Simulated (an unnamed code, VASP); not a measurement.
## P (blue phosphorene bilayer, AB): VASP beside the unnamed code

Aim: how closely do two programs agree when they are given the same cell, functional and k mesh? The cell is taken from a series of runs on this material, whose earlier steps may have relaxed, scaled, displaced or heated it; both programs get it as it stands.

Program: the unnamed code. Level of theory: plane waves, with VASP 6.6.1 beside it; PBE with D3(BJ). Results are calculated unless marked as measured.

### Step 1. The starting structure

The cell holds 4 atoms: 4 P. Its edges and angles: a = 3.257 Å, b = 3.257 Å, c = 23.825 Å, α = 90.0°, β = 90.0°, γ = 120.0°. Vacuum lies along c.

### Step 2. The unnamed code: single point, PBE with D3(BJ)

The unnamed code runs on its default PAW (the set named soft_2) files.

A single point takes one fixed geometry, so differences don't come from the geometry; what else differs is listed under the comparison.

Input file input.yaml:

```yaml
crystal:
  lattice:
    - [3.2574557869, 0.0, 0.0]
    - [-1.6287278934, 2.8210394631, 0.0]
    - [0.0, 0.0, 23.824965947]
  atoms:
    - { symbol: P, position: [0.6666666667, 0.3333333333, 0.3777549995] }
    - { symbol: P, position: [0.3333333333, 0.6666666667, 0.4299179106] }
    - { symbol: P, position: [0.0, 0.0, 0.5700820894] }
    - { symbol: P, position: [0.6666666667, 0.3333333333, 0.6222450005] }
kpoints:
  mp_grid: { grid: [18, 18, 1] }
  band_path:
    path: [[0, 0, 0], [0.5, 0, 0], [0.33333333, 0.33333333, 0], [0, 0, 0]]
    npoints: 16
hamiltonian:
  xc: pbe
  dispersion: d3bj
scf:
  occupations: { method: fermi_dirac, width: 0.02585 }
  convergence: { dr2_threshold: 1.0e-10 }
efield:
  axis: 3
  dipole_correction: true
  ramp_position: 0.97
  ramp_width: 0.06
  amplitude: 0
output:
  dos: { projected: true, e_range: [-6, 5] }
  write_potential: true
  write_density: true
  volumetric_format: npy
  elf: true
```

On the command line:

```console
> dft run input.yaml --threads 2 --pin off --max-ram 4096MiB --backend cpu --events-out ev --progress --plain --runs-dir out
```

Numbers of over 12 decimals in the logs are rounded to 6 here.

Log:

```text
Engine: dft, x86_64-unknown-linux-gnu
Pseudopotentials: kind: paw
Pseudopotential: P, paw, valence charge 5, recommended cutoff 420 eV (normal), P.paw
Functional definition: PBE
  parameter kappa = 0.804
  parameter beta = 0.066725
  exchange = pbe_x(kappa = kappa, mu = beta*pi^2/3)
  correlation = pbe_c(beta = beta)
Crystal: 4 atoms, lattice volume = 218.937 Å³
Basis set: ecut = 420 eV, 4375 PW (Γ)
Bands: 14, of which v1, the nominal top of the filled ones, is band 10 counted from 1 (9 counted from 0)
Symmetry: 6 space group operations
k-points: 37 of 324 (time reversal used)
Non-local potential: P, projectors of the file, l = 0: 2, l = 1: 2, l = 2: 2
PAW form: soft (Blöchl's): semilocal exchange-correlation on the pseudo side does not see the compensation charge
PAW one-centre angular grid: P, 110 points (default); XC on 64 Gauss nodes
Initial density: superposition of atomic densities (neutral atoms: chi_scale 0, normalization atom), corrected by the library's trained network
Initial wavefunctions: pseudopotential atomic-orbital guess
Functional: x = pbe(κ = 0.804, μ = 0.219515), c = pbe(β = 0.066725)
SCF iter   1: F=—  HF=-3023.647520 eV  |F-HF|=—  |Δ(HF+E_count)|=         —  Δρ=1.44e-3  dr2=2.44e-2  ethr=1.77e-3  p=0.000 e·Å  D=3.14e-14 V/Å  ΔV_dip=-0.00 eV  dr2_dipole=6.12e-8  V_vac-E_F(+/−)=4.84/4.84 eV  ⟨swp⟩=10.5  Hψ=4822  notcnv=0
efield: sawtooth ramp at fractional position 0.9700 (set: `efield.ramp_position`, or a place that a band, a saddle search or an elastic batch's reference lends), width 0.0600; the density the first Hamiltonian is built on has a dipole p = 0.000 e·Å; the dipole correction subtracts the counter field D = 3.14e-14 V/Å, which shifts the + side's vacuum level by -0.00 eV against the − side's; the planar-averaged density in the ramp window peaks in size at 2.3e-6 e/Å³
preconditioner: auto → none  [insulator: Δε(μ)=1.163 eV  Ē_g=8.813 eV  σ=0.026 eV  W_gap=1.00  n_scr=12 (ndim 8)  ℏωp=11.2 eV  f_vac=0.582  D(μ)=0.00/eV (n_scr^D=0)  ε∞_Penn≈2.6]
SCF iter   2: F=—  HF=-3023.661854 eV  |F-HF|=—  |Δ(HF+E_count)|=   1.43e-2  Δρ=2.66e-3  dr2=1.29e-1  ethr=1.22e-4  p=-0.000 e·Å  D=-1.59e-4 V/Å  ΔV_dip=0.00 eV  dr2_dipole=8.83e-7  V_vac-E_F(+/−)=5.19/5.19 eV  ⟨swp⟩=4.6  Hψ=1536  notcnv=0
SCF iter   3: F=—  HF=-3023.645181 eV  |F-HF|=—  |Δ(HF+E_count)|=   1.67e-2  Δρ=6.07e-4  dr2=2.62e-3  ethr=1.22e-4  p=0.000 e·Å  D=3.14e-5 V/Å  ΔV_dip=-0.00 eV  dr2_dipole=6.54e-8  V_vac-E_F(+/−)=4.98/4.98 eV  ⟨swp⟩=3.5  Hψ=1025  notcnv=0
SCF iter   4: F=—  HF=-3023.645100 eV  |F-HF|=—  |Δ(HF+E_count)|=   8.09e-5  Δρ=1.59e-4  dr2=4.47e-5  ethr=1.31e-5  p=-0.000 e·Å  D=-1.19e-4 V/Å  ΔV_dip=0.00 eV  dr2_dipole=6.09e-7  V_vac-E_F(+/−)=5.02/5.02 eV  ⟨swp⟩=2.4  Hψ=803  notcnv=0
SCF iter   5: F=—  HF=-3023.645134 eV  |F-HF|=—  |Δ(HF+E_count)|=   3.40e-5  Δρ=6.95e-5  dr2=2.58e-5  ethr=2.24e-7  p=0.001 e·Å  D=4.61e-4 V/Å  ΔV_dip=-0.01 eV  dr2_dipole=8.68e-6  V_vac-E_F(+/−)=5.02/5.03 eV  ⟨swp⟩=2.6  Hψ=999  notcnv=0
SCF iter   6: F=—  HF=-3023.645162 eV  |F-HF|=—  |Δ(HF+E_count)|=   2.78e-5  Δρ=8.83e-5  dr2=1.51e-4  ethr=1.29e-7  p=-0.001 e·Å  D=-1.23e-3 V/Å  ΔV_dip=0.03 eV  dr2_dipole=6.05e-5  V_vac-E_F(+/−)=5.04/5.01 eV  ⟨swp⟩=2.9  Hψ=883  notcnv=0  recentre
SCF iter   7: F=—  HF=-3023.645134 eV  |F-HF|=—  |Δ(HF+E_count)|=   2.73e-5  Δρ=1.19e-5  dr2=3.84e-7  ethr=1.29e-7  p=0.000 e·Å  D=1.36e-5 V/Å  ΔV_dip=-0.00 eV  dr2_dipole=9.65e-9  V_vac-E_F(+/−)=5.02/5.02 eV  ⟨swp⟩=2.3  Hψ=714  notcnv=0
SCF iter   8: F=—  HF=-3023.645115 eV  |F-HF|=—  |Δ(HF+E_count)|=   1.96e-5  Δρ=5.62e-6  dr2=9.94e-8  ethr=1.92e-9  p=-0.000 e·Å  D=-2.97e-7 V/Å  ΔV_dip=0.00 eV  dr2_dipole=3.12e-11  V_vac-E_F(+/−)=5.02/5.02 eV  ⟨swp⟩=3.2  Hψ=1097  notcnv=0
SCF iter   9: F=—  HF=-3023.645115 eV  |F-HF|=—  |Δ(HF+E_count)|=   1.93e-9  Δρ=8.02e-7  dr2=1.72e-9  ethr=4.97e-10  p=0.000 e·Å  D=3.83e-7 V/Å  ΔV_dip=-0.00 eV  dr2_dipole=2.30e-12  V_vac-E_F(+/−)=5.02/5.02 eV  ⟨swp⟩=2.1  Hψ=810  notcnv=0
SCF iter  10: F=-3023.645115 eV  HF=-3023.645115 eV  |F-HF|=7.64e-11  |Δ(HF+E_count)|=  8.35e-10  Δρ=1.72e-7  dr2=3.90e-11  ethr=1.00e-12  p=0.000 e·Å  D=6.35e-9 V/Å  ΔV_dip=-0.00 eV  dr2_dipole=2.26e-15  V_vac-E_F(+/−)=5.02/5.02 eV  ⟨swp⟩=2.9  Hψ=2403  notcnv=0
SCF 1 converged in 10 iterations: F = -3023.645115 eV  dr2 = 3.90e-11
  greatest PAW one-centre occupation: 0.819 electrons in one spin orbital (limit 2), on the P atom at site 1 (counted from 0), in its partial waves of l = 0
NSCF: frozen V_eff on 49 k-points
efield: sawtooth ramp at fractional position 0.9700 (kept from the solve that this one continues, or follows in the run), width 0.0600; the density the first Hamiltonian is built on has a dipole p = 0.000 e·Å; the dipole correction subtracts the counter field D = 6.35e-9 V/Å, which shifts the + side's vacuum level by -0.00 eV against the − side's; the planar-averaged density in the ramp window peaks in size at 6.8e-8 e/Å³
WARN: The output density's exchange-correlation potential varies sharply where the density is thin. Do not read a vacuum level from v_tot or v_xc, or from such a field of the output density. On a cell that repeats whose density bears no net charge and no dipole along the vacuum's axis use v_es (v_loc + v_h of the components); under efield.dipole_correction with no amplitude use v_es + v_field, which holds any externa [...]
SCF converged after 10 iterations
Free energy (F): -3023.645115 eV
Harris-Foulkes:  -3023.645115 eV  (|F-HF|=7.64e-11)
Internal energy: -3023.645115 eV  (E = F + TS)
E sigma→0 (E₀):  -3023.645115 eV
Fermi energy:    -0.692482 eV
Dipole field:    D = 0.000000 V/Å  (p = 0.000000 e·Å, saw-weighted, corrected)
Work function:   Φ+ = 5.0226 eV   Φ− = 5.0226 eV
Levels:          The Fermi level and band energies are counted from a zero that moves with the ramp; work functions are not
--- Per-component energies (eV) ---
  E_band       = -141.876572
  E_kinetic    = 278.815209
  E_local      = -6863.805896  (includes V_loc(G=0)·N_el)
  E_nonlocal   = 136.133394
  E_hartree    = 3288.994918
  E_xc         = -244.338770
  E_vxc        = -240.829323  (∫ρ·V_xc dr)
  E_paw        = -2277.387834  (= ΣΔE_a)
  E_vpaw       = -30.179879  (= ΣTr[D̂ρ^β])
  E_aug_tail   = 0.000013  (compensation charges beyond the density's cutoff)
  E_efield     = 0.000000  (sawtooth field / dipole correction)
  E_vefield    = 0.000000  (∫n·V_field dr)
  E_ewald      = 2659.004912
  E_disp       = -1.061060  (pairwise vdW)
  E_smearing   = -0.000000  (= −TS)
  E_closure    = -0.000000  (closes the sum)
  Σ components = -3023.645115   (vs F -3023.645115, Δ=0.00e0)
--- Band table (eV; the first three rows and the last of 37) ---
  k-point 0: bands = [... 6 lower, -1.9236, -1.9198, -1.9198, -1.4505, 2.0643, 2.0643, 2.0709, 2.1541]
  k-point 1: bands = [... 6 lower, -2.3578, -2.0501, -2.0336, -1.4237, 1.9215, 2.0160, 2.2161, 2.3136]
  k-point 2: bands = [... 6 lower, -2.8189, -2.3587, -2.3308, -1.3694, 1.5575, 1.6455, 2.5906, 2.6990]
  k-point 36: bands = [... 6 lower, -3.7034, -3.6741, -3.6741, -3.5119, 0.2734, 0.2734, 2.9853, 3.6698]
```

It took 21 s on 2 threads of Intel Xeon at 2.50GHz (Skylake/Cascade Lake), shared host; peak memory 0.48 GiB.

### Step 3. VASP: single point, PBE with D3(BJ)

The same cell, functional, mesh and smearing now go to VASP, with its own data sets.

Lines of VASP's logs that name or quote its potential files are left out.

Input file INCAR:

```
SYSTEM = P
PREC = Accurate
ENCUT = 400
EDIFF = 1E-06
NELM = 120
ISMEAR = -1
SIGMA = 0.02585
LREAL = .FALSE.
ALGO = Normal
GGA = PE
IVDW = 12
NBANDS = 16
LORBIT = 11
LWAVE = .FALSE.
LCHARG = .FALSE.
ISIF = 2
LDIPOL = .TRUE.
IDIPOL = 3
DIPOL = 0.5 0.5 0.5
LVHAR = .TRUE.
LASPH = .TRUE.
GGA_COMPAT = .FALSE.
EFERMI = MIDGAP
NELMDL = -8
```

Input file POSCAR:

```
P
1.0
    3.2574557869      0.0000000000      0.0000000000
   -1.6287278934      2.8210394631      0.0000000000
    0.0000000000      0.0000000000     23.8249659470
P
4
Direct
    0.6666666667      0.3333333333      0.3777549995
    0.3333333334      0.6666666666      0.4299179106
    0.0000000000      1.0000000000      0.5700820894
    0.6666666667      0.3333333333      0.6222450005
```

Input file KPOINTS:

```
Automatic mesh
0
Gamma
18 18 1
0 0 0
```

Potentials, in the order of the species: P (PBE family, release 64).

On the command line:

```console
> mpirun -np 1 vasp_std
```

Log:

```text
[banner, memory and clock lines left out]
running    1 mpi-ranks, on    1 nodes
 distrk:  each k-point on    1 cores,    1 groups
 distr:  one band on    1 cores,    1 groups

 POSCAR found type information on POSCAR P
 POSCAR found :  1 types and       4 ions
 LDA part: xc-table for (Slater+PW92), standard interpolation
 POSCAR, INCAR and KPOINTS ok, starting setup
 FFT: planning ... GRIDC
 FFT: planning ... GRID_SOFT
 FFT: planning ... GRID
 WAVECAR not read
 entering main loop
       N       E                     dE             d eps       ncg     rms          rms(c)
DAV:   1     0.109447005523E+03    0.10945E+03   -0.60993E+03  1184   0.752E+02
DAV:   2    -0.112583678673E+02   -0.12071E+03   -0.11493E+03  1696   0.154E+02
DAV:   3    -0.213967397723E+02   -0.10138E+02   -0.10086E+02  1672   0.531E+01
DAV:   4    -0.215901442151E+02   -0.19340E+00   -0.19304E+00  1768   0.888E+00
DAV:   5    -0.215954794413E+02   -0.53352E-02   -0.53345E-02  1728   0.134E+00
DAV:   6    -0.215956801106E+02   -0.20067E-03   -0.20067E-03  1872   0.236E-01
DAV:   7    -0.215956834236E+02   -0.33130E-05   -0.33129E-05  1824   0.254E-02
DAV:   8    -0.215956835473E+02   -0.12373E-06   -0.12377E-06  1432   0.421E-03    0.100E+01
DAV:   9    -0.214577778419E+02    0.13791E+00   -0.85059E-02  1496   0.155E+00    0.593E+00
DAV:  10    -0.214022786472E+02    0.55499E-01   -0.16169E-01  1584   0.217E+00    0.317E-01
DAV:  11    -0.214029785337E+02   -0.69989E-03   -0.15453E-02  1416   0.746E-01    0.159E-01
DAV:  12    -0.214030555074E+02   -0.76974E-04   -0.57200E-04  2024   0.141E-01    0.114E-01
DAV:  13    -0.214030988261E+02   -0.43319E-04   -0.28870E-04  1456   0.932E-02    0.758E-02
DAV:  14    -0.214031143233E+02   -0.15497E-04   -0.47718E-05  1576   0.439E-02    0.183E-02
DAV:  15    -0.214031362917E+02   -0.21968E-04   -0.30519E-06  1344   0.969E-03    0.123E-02
DAV:  16    -0.214031839949E+02   -0.47703E-04   -0.21336E-05  1352   0.195E-02    0.133E-02
DAV:  17    -0.214031945491E+02   -0.10554E-04   -0.95405E-07  1368   0.486E-03    0.384E-03
DAV:  18    -0.214032244779E+02   -0.29929E-04   -0.39764E-06  1144   0.685E-03    0.926E-03
DAV:  19    -0.214032279778E+02   -0.34999E-05   -0.32630E-07  1224   0.261E-03    0.261E-03
DAV:  20    -0.214032302781E+02   -0.23003E-05   -0.47126E-08   968   0.106E-03    0.118E-03
DAV:  21    -0.214032339253E+02   -0.36472E-05   -0.14916E-07  1048   0.126E-03    0.486E-04
DAV:  22    -0.214032355643E+02   -0.16389E-05   -0.49366E-08  1024   0.740E-04    0.413E-04
DAV:  23    -0.214032358195E+02   -0.25517E-06   -0.56933E-08  1072   0.494E-04
   1 F= -.22464195E+02 E0= -.22464195E+02  d E =-.831371E-11
```

Parts of OUTCAR (step 3):

```text
ion  position               nearest neighbor table
   1  0.667  0.333  0.378-   2 2.25   2 2.25   2 2.25
   2  0.333  0.667  0.430-   1 2.25   1 2.25   1 2.25
   3  0.000  0.000  0.570-   4 2.25   4 2.25   4 2.25
   4  0.667  0.333  0.622-   3 2.25   3 2.25   3 2.25

  LATTYP: Found a hexagonal cell.
 ALAT       =     3.2574557869
 C/A-ratio  =     7.3139798375

 Subroutine GETGRP returns: Found 12 space group operations
 (whereof  6 operations were pure point group operations)

The static configuration has the point symmetry C_3v.
 The point group associated with its full space group is D_3d.

 Found     37 irreducible k-points:

   k-points           NKPTS =     37   k-points in BZ     NKDIM =     37   number of bands    NBANDS=     16

   dimension x,y,z NGX =    24 NGY =   24 NGZ =  160
   dimension x,y,z NGXF=    48 NGYF=   48 NGZF=  320

   ENCUT  =  400.0 eV  29.40 Ry    5.42 a.u.   5.31  5.31 38.85*2*pi/ulx,y,z

   NELECT =      20.0000    total number of electrons

 k-points in reciprocal lattice and weights: Automatic mesh
   0.00000000  0.00000000  0.00000000       0.003
   0.05555556  0.00000000  0.00000000       0.019
   0.11111111  0.00000000  0.00000000       0.019
   0.16666667  0.00000000  0.00000000       0.019
   0.22222222 -0.00000000  0.00000000       0.019
   0.27777778  0.00000000  0.00000000       0.019
   0.33333333  0.00000000  0.00000000       0.019
   0.38888889  0.00000000  0.00000000       0.019
   0.44444444 -0.00000000  0.00000000       0.019
[...]
0.33333333  0.27777778  0.00000000       0.037
   0.33333333  0.33333333  0.00000000       0.006

 dipolmoment           0.000000      0.000000     -0.000000 electrons x Angstroem

 average (electrostatic) potential at core
       1 -90.2643       2 -90.2609       3 -90.2609       4 -90.2643

 E-fermi :  -1.0595

 k-point     1 :       0.0000    0.0000    0.0000
  band No.  band energies     occupation
    ...
      6      -2.2574      2.00000
      7      -2.2574      2.00000
      8      -2.2537      2.00000
      9      -2.2537      2.00000
     10      -1.8196      2.00000
     11       1.7271      0.00000
     12       1.7271      0.00000
     13       1.7743      0.00000
     14       1.8229      0.00000
     15       1.8229      0.00000
    ...

 k-point     2 :       0.0556    0.0000    0.0000
  band No.  band energies     occupation
    ...
      6      -2.7059      2.00000
      7      -2.6898      2.00000
      8      -2.3843      2.00000
      9      -2.3676      2.00000
     10      -1.7930      2.00000
     11       1.5890      0.00000
     12       1.6845      0.00000
     13       1.8788      0.00000
     14       1.9771      0.00000
     15       2.2001      0.00000
    ...

 k-point     3 :       0.1111    0.0000    0.0000
  band No.  band energies     occupation
    ...
      6      -3.6595      2.00000
      7      -3.1839      2.00000
      8      -2.6933      2.00000
      9      -2.6652      2.00000
     10      -1.7399      2.00000
     11       1.2252      0.00000
     12       1.3130      0.00000
     13       2.2522      0.00000
     14       2.3617      0.00000
     15       3.0626      0.00000
    ...

 Edisp (eV)   -1.06096

  Total      -0.17859    -0.17859    -0.22189    -0.00000     0.00000     0.00000
  in kB      -1.30689    -1.30689    -1.62377    -0.00000     0.00000     0.00000
  external pressure =       -1.41 kB  Pullay stress =        0.00 kB

  energy-cutoff  :      400.00
  volume of cell :      218.94
      direct lattice vectors                 reciprocal lattice vectors
     3.257455787  0.000000000  0.000000000     0.306988050  0.177239633  0.000000000
    -1.628727893  2.821039463  0.000000000     0.000000000  0.354479267  0.000000000
     0.000000000  0.000000000 23.824965947     0.000000000  0.000000000  0.041972778

 POSITION                                       TOTAL-FORCE (eV/Angst)
 -----------------------------------------------------------------------------------
      1.62873      0.94035      9.00000        -0.000000     -0.000000      0.084471
      0.00000      1.88069     10.24278         0.000000     -0.000000     -0.083871
      0.00000      0.00000     13.58219        -0.000000      0.000000      0.083871
      1.62873      0.94035     14.82497        -0.000000      0.000000     -0.084471
 -----------------------------------------------------------------------------------
    total drift:                               -0.000000      0.000000      0.000000

  FREE ENERGIE OF THE ION-ELECTRON SYSTEM (eV)
  ---------------------------------------------------
  free  energy   TOTEN  =       -22.4641945007 eV

  energy  without entropy=      -22.4641945007  energy(sigma->0) =      -22.46419450

 vacuum level on the upper side and lower side of the slab         3.957         3.957

 total charge
# of ion       s       p       d       tot
------------------------------------------
    1        1.096   1.361   0.000   2.456
    2        1.098   1.360   0.000   2.458
    3        1.098   1.360   0.000   2.458
    4        1.096   1.361   0.000   2.456
--------------------------------------------------
tot          4.387   5.442   0.000   9.829

[... 3 further parts left out ...]
```

### Step 4. Side by side

Known differences besides the potentials themselves: the cutoff is 420 eV in the unnamed code and 400 eV in VASP. Total energies have different zeros and are not compared.

Compared:

| quantity | unnamed code | VASP | difference |
| --- | --- | --- | --- |
| gap on the k mesh (eV) | 1.174 | 1.216 | -0.042 |

A gap on the mesh is an upper bound, since the band edges may lie between its points. Where the cell holds vacuum, a pressure given here is an average over it and none of the material.

### Step 5. Results

| Quantity | Value |
| --- | --- |
| difference in gap on the k mesh (single point, PBE with D3(BJ)) | -0.042 eV |

**Reading.** The difference in gap on the k mesh is -0.042 eV (single point, PBE with D3(BJ)), within the 0.08 eV picked in this series as the mark of a large difference. Such differences can come from data sets, numerical settings and the points named under the comparisons, not from the functional's error against experiment.

[Lines on the potential files, build, host, timing and source positions are cut from VASP's logs without a mark.]

[Logs are printed without paths, hosts, clocks, repeated set-up lines and the standing remarks that a program may print on its own settings, such as how far it seeks lower states.]

[Hosts, paths, dates, database ids (printed as entryN), source tags and the programs' standing remarks are cut or masked in the printed files.]

[VASP runs that did not converge can be left out without a line of their own.]
